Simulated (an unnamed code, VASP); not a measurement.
# C ((8,0) C nanotube): VASP beside the unnamed code

Wanted: the spread between two codes on one cell, functional and k mesh. The cell is taken from a series of runs on this material, whose earlier steps may have relaxed, scaled, displaced or heated it; both programs get it as it stands.

Program: the unnamed code. Level of theory: plane waves, with VASP 6.6.1 beside it; r2SCAN. Results are calculated unless marked as measured.

## 1. The starting structure

The cell holds 32 atoms: 32 C. Cell: a = 13.063 Å, b = 13.063 Å, c = 4.267 Å, α = 90.0°, β = 90.0°, γ = 90.0°. Vacuum lies along a and b. The structure's axis is c.

## 2. The unnamed code: single point, r2SCAN

The unnamed code runs on its default PAW (the set named soft_2) files.

A single point takes one fixed geometry, so differences don't come from the geometry; what else differs is listed under the comparison.

Input file input.yaml:

```yaml
crystal:
  lattice:
    - [13.063, 0.0, 0.0]
    - [0.0, 13.063, 0.0]
    - [0.0, 0.0, 4.2668441808]
  atoms:
    - { symbol: C, position: [0.256180312, 0.5, 0.00062471] }
    - { symbol: C, position: [0.32758938, 0.67241062, 0.000629931] }
    - { symbol: C, position: [0.32758938, 0.32758938, 0.000629931] }
    - { symbol: C, position: [0.5, 0.743819688, 0.00062471] }
    - { symbol: C, position: [0.5, 0.256180312, 0.00062471] }
    - { symbol: C, position: [0.67241062, 0.67241062, 0.000629931] }
    - { symbol: C, position: [0.67241062, 0.32758938, 0.000629931] }
    - { symbol: C, position: [0.743819688, 0.5, 0.00062471] }
    - { symbol: C, position: [0.256180312, 0.5, 0.332708623] }
    - { symbol: C, position: [0.32758938, 0.67241062, 0.332703402] }
    - { symbol: C, position: [0.32758938, 0.32758938, 0.332703402] }
    - { symbol: C, position: [0.5, 0.743819688, 0.332708623] }
    - { symbol: C, position: [0.5, 0.256180312, 0.332708623] }
    - { symbol: C, position: [0.67241062, 0.67241062, 0.332703402] }
    - { symbol: C, position: [0.67241062, 0.32758938, 0.332703402] }
    - { symbol: C, position: [0.743819688, 0.5, 0.332708623] }
    - { symbol: C, position: [0.274734773, 0.593308434, 0.500625531] }
    - { symbol: C, position: [0.274734773, 0.406691566, 0.500625531] }
    - { symbol: C, position: [0.406691566, 0.725265227, 0.500625531] }
    - { symbol: C, position: [0.406691566, 0.274734773, 0.500625531] }
    - { symbol: C, position: [0.593308434, 0.725265227, 0.500625531] }
    - { symbol: C, position: [0.593308434, 0.274734773, 0.500625531] }
    - { symbol: C, position: [0.725265227, 0.593308434, 0.500625531] }
    - { symbol: C, position: [0.725265227, 0.406691566, 0.500625531] }
    - { symbol: C, position: [0.274734773, 0.593308434, 0.832707802] }
    - { symbol: C, position: [0.274734773, 0.406691566, 0.832707802] }
    - { symbol: C, position: [0.406691566, 0.725265227, 0.832707802] }
    - { symbol: C, position: [0.406691566, 0.274734773, 0.832707802] }
    - { symbol: C, position: [0.593308434, 0.725265227, 0.832707802] }
    - { symbol: C, position: [0.593308434, 0.274734773, 0.832707802] }
    - { symbol: C, position: [0.725265227, 0.593308434, 0.832707802] }
    - { symbol: C, position: [0.725265227, 0.406691566, 0.832707802] }
kpoints:
  mp_grid: { grid: [1, 1, 15] }
  band_path: { path: ["Γ", Z], npoints: 50 }
scf:
  occupations: { method: fermi_dirac, width: 0.05 }
hamiltonian:
  xc: r2scan
```

Started as:

```sh
dft run input.yaml --threads 8 --pin off --max-ram 16384MiB --backend cpu --events-out ev --progress --plain --runs-dir out
```

Numbers of over 12 decimals in the logs are rounded to 6 here.

The log of the run:

```text
Engine: dft, aarch64-unknown-linux-gnu
Pseudopotentials: kind: paw
Pseudopotential: C, paw, valence charge 4, recommended cutoff 500 eV (meta_gga), C.paw
Functional definition: r2SCAN
  parameter k0 = 0.174
  parameter k1 = 0.065
  parameter a1 = 4.9479
  exchange = r2scan_x(k0 = k0, k1 = k1, a1 = a1)
  correlation = r2scan_c
Crystal: 32 atoms, lattice volume = 728.103 Å³
Basis set: ecut = 500 eV, 18467 PW (Γ), exchange–correlation on 384×384×128 points (64 copies of the dense FFT grid, shifted against one another)
Bands: 96, of which v1, the nominal top of the filled ones, is band 64 counted from 1 (63 counted from 0)
Symmetry: 16 space group operations
Space group: P4/mmm (ITA 123), of the structure as read, at distance tolerance 9.0e-5 Å
k-points: 8 of 15
Non-local potential: C, projectors of the file, l = 0: 2, l = 1: 2, l = 2: 1
PAW form: soft (Blöchl's): semilocal exchange-correlation on the pseudo side does not see the compensation charge
PAW frozen core: C, regenerated for the run's functional (the file was generated under x = pbe(κ = 0.804, μ = 0.219515), c = pbe(β = 0.066725))
PAW one-centre angular grid: C, 302 points (default); XC on 239 of its mesh's 2573 points in the sphere
Initial density: superposition of atomic densities (neutral atoms: chi_scale 0, normalization atom), corrected by the library's trained network
Initial wavefunctions: pseudopotential atomic-orbital guess
Functional: x = r2scan, c = r2scan; τ floored in thin density (d = 2e-4 eV/Å³)
SCF iter   1: F=—  HF=-8045.411425 eV  |F-HF|=—  |Δ(HF+E_count)|=         —  Δρ=5.54e-3  dr2=1.08e-1  dr2_τ=6.22e0  ethr=1.77e-3  ⟨swp⟩=13.5  Hψ=5374  notcnv=0  defer=83
preconditioner: auto → Resta (q_TF=auto, 2.042 Å⁻¹)  ε∞=2.1  [insulator: Δε(μ)=0.610 eV  Ē_g=14.949 eV  σ=0.050 eV  W_gap=1.00  n_scr=110 (ndim 8)  ℏωp=15.6 eV  f_vac=0.576  D(μ)=0.02/eV (n_scr^D=0)  ε∞_Penn≈2.1  vacuum switching on, ρ_ref=1.6e-2 e/Å³]
SCF iter   2: F=—  HF=-8046.064587 eV  |F-HF|=—  |Δ(HF+E_count)|=   6.53e-1  Δρ=3.46e-3  dr2=3.68e-2  dr2_τ=1.42e-3  ethr=8.40e-5  ⟨swp⟩=2.4  Hψ=1484  notcnv=0  defer=183
SCF iter   3: F=—  HF=-8046.089869 eV  |F-HF|=—  |Δ(HF+E_count)|=   2.53e-2  Δρ=6.96e-4  dr2=3.81e-3  dr2_τ=3.22e-4  ethr=2.88e-5  ⟨swp⟩=3.4  Hψ=1169  notcnv=0  defer=183
SCF iter   4: F=—  HF=-8046.089212 eV  |F-HF|=—  |Δ(HF+E_count)|=   6.57e-4  Δρ=2.99e-4  dr2=3.90e-4  dr2_τ=1.87e-5  ethr=2.98e-6  ⟨swp⟩=2.0  Hψ=940  notcnv=0  defer=183
SCF iter   5: F=—  HF=-8046.089302 eV  |F-HF|=—  |Δ(HF+E_count)|=   9.00e-5  Δρ=1.36e-4  dr2=6.31e-5  dr2_τ=8.43e-6  ethr=3.05e-7  ⟨swp⟩=2.0  Hψ=1125  notcnv=0  defer=183
SCF iter   6: F=—  HF=-8046.089753 eV  |F-HF|=—  |Δ(HF+E_count)|=   4.51e-4  Δρ=2.88e-5  dr2=2.96e-6  dr2_τ=1.17e-7  ethr=4.93e-8  ⟨swp⟩=2.2  Hψ=1034  notcnv=0  defer=183
SCF iter   7: F=—  HF=-8046.089754 eV  |F-HF|=—  |Δ(HF+E_count)|=   1.31e-6  Δρ=6.26e-6  dr2=2.41e-7  dr2_τ=1.54e-8  ethr=2.31e-9  ⟨swp⟩=2.0  Hψ=1053  notcnv=0  defer=183
SCF iter   8: F=-8046.089754 eV  HF=-8046.089754 eV  |F-HF|=4.63e-10  |Δ(HF+E_count)|=   3.13e-8  Δρ=2.37e-6  dr2=2.09e-8  dr2_τ=1.42e-9  ethr=7.81e-11  ⟨swp⟩=20.0  Hψ=4626  notcnv=0
SCF 1 converged in 8 iterations: F = -8046.089754 eV  dr2 = 2.09e-8
  greatest PAW one-centre occupation: 0.682 electrons in one spin orbital (limit 2), on the C atom at site 12 (counted from 0), in its partial waves of l = 0
NSCF: frozen V_eff on 51 k-points
SCF converged after 8 iterations
Free energy (F): -8046.089754 eV
Harris-Foulkes:  -8046.089754 eV  (|F-HF|=4.63e-10)
Internal energy: -8046.089486 eV  (E = F + TS)
E sigma→0 (E₀):  -8046.089620 eV
Entropy (-TS):   -0.000269 eV (-0.008 meV/atom)
Fermi energy:    -0.106668 eV
--- Per-component energies (eV) ---
  E_band       = -1242.127656
  E_kinetic    = 2891.175857
  E_local      = -26018.268508  (includes V_loc(G=0)·N_el)
  E_nonlocal   = 858.014904
  E_hartree    = 11603.438280
  E_xc         = -1503.686660
  E_vxc        = -2084.709866  (∫ρ·V_xc dr)
  E_paw        = -3226.058729  (= ΣΔE_a)
  E_vpaw       = -213.611270  (= ΣTr[D̂ρ^β])
  E_aug_tail   = 0.000160  (compensation charges beyond the density's cutoff)
  E_vtau       = 118.383430  (kinetic-family band-sum trace: ∫τ·v_τ [+ j·A + Jᵃ·Aᵃ] dr)
  E_ewald      = 7350.087970
  E_core_change = -0.792760  (= ΣΔE_core)
  E_smearing   = -0.000269  (= −TS)
  E_closure    = -0.000000  (closes the sum)
  Σ components = -8046.089754   (vs F -8046.089754, Δ=0.00e0)
--- Band table (eV; the first three rows and the last of 8) ---
  k-point 0: bands = [... 60 lower, -0.9112, -0.9103, -0.4450, -0.4450, 0.1912, 0.6094, 0.6094, 0.7269, ... 28 higher]
  k-point 1: bands = [... 60 lower, -1.1707, -1.1697, -0.5734, -0.5734, 0.4070, 0.8296, 0.8296, 0.9902, ... 28 higher]
  k-point 2: bands = [... 60 lower, -1.7059, -1.7047, -0.8833, -0.8833, 0.9149, 1.2977, 1.2977, 1.3513, ... 28 higher]
  k-point 7: bands = [... 60 lower, -2.9636, -2.9636, -2.1239, -2.1213, 2.1364, 2.1507, 3.1219, 3.1219, ... 28 higher]
```

It took 50 s on 8 threads of Arm Neoverse V2, shared host; peak memory 5.5 GiB.

## 3. VASP: single point, r2SCAN

The same cell, functional, mesh and smearing now go to VASP, with its own data sets.

Lines of VASP's logs that name or quote its potential files are left out.

Input file INCAR:

```
SYSTEM = C
PREC = Accurate
ENCUT = 580
EDIFF = 1E-06
NELM = 120
ISMEAR = -1
SIGMA = 0.05
LREAL = Auto
ALGO = Normal
METAGGA = R2SCAN
LASPH = .TRUE.
NBANDS = 88
LORBIT = 11
LWAVE = .FALSE.
LCHARG = .FALSE.
ISIF = 2
GGA_COMPAT = .FALSE.
EFERMI = MIDGAP
LMIXTAU = .TRUE.
KPAR = 4
```

Input file POSCAR:

```
C
1.0
   13.0630000000      0.0000000000      0.0000000000
    0.0000000000     13.0630000000      0.0000000000
    0.0000000000      0.0000000000      4.2668441808
C
32
Direct
    0.2561803120      0.5000000000      0.0006247100
    0.3275893800      0.6724106200      0.0006299310
    0.3275893800      0.3275893800      0.0006299310
    0.5000000000      0.7438196880      0.0006247100
    0.5000000000      0.2561803120      0.0006247100
    0.6724106200      0.6724106200      0.0006299310
    0.6724106200      0.3275893800      0.0006299310
    0.7438196880      0.5000000000      0.0006247100
    0.2561803120      0.5000000000      0.3327086230
    0.3275893800      0.6724106200      0.3327034020
    0.3275893800      0.3275893800      0.3327034020
    0.5000000000      0.7438196880      0.3327086230
    0.5000000000      0.2561803120      0.3327086230
    0.6724106200      0.6724106200      0.3327034020
    0.6724106200      0.3275893800      0.3327034020
    0.7438196880      0.5000000000      0.3327086230
    0.2747347730      0.5933084340      0.5006255310
    0.2747347730      0.4066915660      0.5006255310
    0.4066915660      0.7252652270      0.5006255310
    0.4066915660      0.2747347730      0.5006255310
    0.5933084340      0.7252652270      0.5006255310
    0.5933084340      0.2747347730      0.5006255310
    0.7252652270      0.5933084340      0.5006255310
    0.7252652270      0.4066915660      0.5006255310
    0.2747347730      0.5933084340      0.8327078020
    0.2747347730      0.4066915660      0.8327078020
    0.4066915660      0.7252652270      0.8327078020
    0.4066915660      0.2747347730      0.8327078020
    0.5933084340      0.7252652270      0.8327078020
    0.5933084340      0.2747347730      0.8327078020
    0.7252652270      0.5933084340      0.8327078020
    0.7252652270      0.4066915660      0.8327078020
```

Input file KPOINTS:

```
Automatic mesh
0
Gamma
1 1 15
0 0 0
```

The projector-augmented-wave data sets are C (PBE family, release 64).

Started as:

```sh
mpirun -np 4 vasp_std
```

The log of the run:

```text
[banner, memory and clock lines left out]
running    4 mpi-ranks, on    1 nodes
[...]
|                                                                             |
|               ----> ADVICE to this user running VASP <----                  |
|                                                                             |
|     You enforced a specific xc type in the INCAR file but a different       |
|     [... a line on the potential file left out ...]
|     I HOPE YOU KNOW WHAT YOU ARE DOING!                                     |
|                                                                             |

 LDA part: xc-table for (None), standard interpolation
 POSCAR, INCAR and KPOINTS ok, starting setup
[...]
entering main loop
       N       E                     dE             d eps       ncg     rms          rms(c)
DAV:   1     0.978622745162E+03    0.97862E+03   -0.58186E+04  1424   0.131E+03
DAV:   2    -0.209792982553E+03   -0.11884E+04   -0.11307E+04  1960   0.299E+02
DAV:   3    -0.353417498490E+03   -0.14362E+03   -0.14232E+03  1696   0.106E+02
DAV:   4    -0.357517098015E+03   -0.40996E+01   -0.40825E+01  1864   0.210E+01
[...]
DAV:  31    -0.310841984205E+03   -0.10540E-03   -0.21777E-05  1472   0.196E-02    0.907E-04
DAV:  32    -0.310841989274E+03   -0.50687E-05   -0.14349E-06  1032   0.707E-03    0.127E-03
DAV:  33    -0.310841989125E+03    0.14861E-06   -0.44665E-07   976   0.394E-03
   1 F= -.31084199E+03 E0= -.31084185E+03  d E =-.276408E-03
```

Parts of OUTCAR (step 3):

```text
  Total       -4.2683494     -4.2683494     -8.6325852      0.0000000      0.0000000      0.0000000
  in kB       -9.3924288     -9.3924288    -18.9958537      0.0000000      0.0000000      0.0000000
  external PRESSURE =     -12.5935705 kB  Pullay stress =       0.0000000 kB

 POSITION                                       TOTAL-FORCE (eV/Angst)
 -----------------------------------------------------------------------------------
      3.34648      6.53150      0.00267         0.068546     -0.000000      0.022706
      4.27930      8.78370      0.00269         0.047278     -0.047278      0.023779
      4.27930      4.27930      0.00269         0.047278      0.047278      0.023779
      6.53150      9.71652      0.00267        -0.000000     -0.068546      0.022706
      6.53150      3.34648      0.00267        -0.000000      0.068546      0.022706
      8.78370      8.78370      0.00269        -0.047278     -0.047278      0.023779
      8.78370      4.27930      0.00269        -0.047278      0.047278      0.023779
      9.71652      6.53150      0.00267        -0.068546     -0.000000      0.022706
      3.34648      6.53150      1.41962         0.068546     -0.000000     -0.022706
      4.27930      8.78370      1.41959         0.047278     -0.047278     -0.023779
      4.27930      4.27930      1.41959         0.047278      0.047278     -0.023779
      6.53150      9.71652      1.41962        -0.000000     -0.068546     -0.022706
      6.53150      3.34648      1.41962        -0.000000      0.068546     -0.022706
      8.78370      8.78370      1.41959        -0.047278     -0.047278     -0.023779
[...]
-----------------------------------------------------------------------------------
    total drift:                                0.000000      0.000000      0.000000

  FREE ENERGIE OF THE ION-ELECTRON SYSTEM (eV)
  ---------------------------------------------------
  free  energy   TOTEN  =      -310.8419891250 eV

  energy  without entropy=     -310.8417127170  energy(sigma->0) =     -310.84185092

[... 3 further parts left out ...]
[key lines of the parts left out:]
E-fermi :  -1.0122
```

## 4. Differences

Known differences besides the potentials themselves: VASP keeps PBE cores, the unnamed code makes them for the functional; the cutoff is 500 eV in the unnamed code and 580 eV in VASP (PREC = Accurate, projectors in real space). Total energies have different zeros and are not compared.

Both answers:

```
              quantity  unnamed  VASP  difference
gap on the k mesh (eV)   0.636  0.633      +0.003
```

A gap on the mesh is an upper bound, since the band edges may lie between its points.

## 5. What came out

```
difference in gap on the k mesh (single point, r2SCAN) : 0.0033 eV
```

**Reading.** The difference in gap on the k mesh is 0.0033 eV (single point, r2SCAN), within the 0.08 eV picked in this series as the mark of a large difference. How closely two codes agree says nothing of how well the functional describes the real material.

[Lines on the potential files, build, host, timing and source positions are cut from VASP's logs without a mark.]

[Logs are printed without paths, hosts, clocks, repeated set-up lines and the standing remarks that a program may print on its own settings, such as how far it seeks lower states.]

[Hosts, paths, dates, database ids (printed as entryN), source tags and the programs' standing remarks are cut or masked in the printed files.]

[VASP runs that did not converge can be left out without a line of their own.]
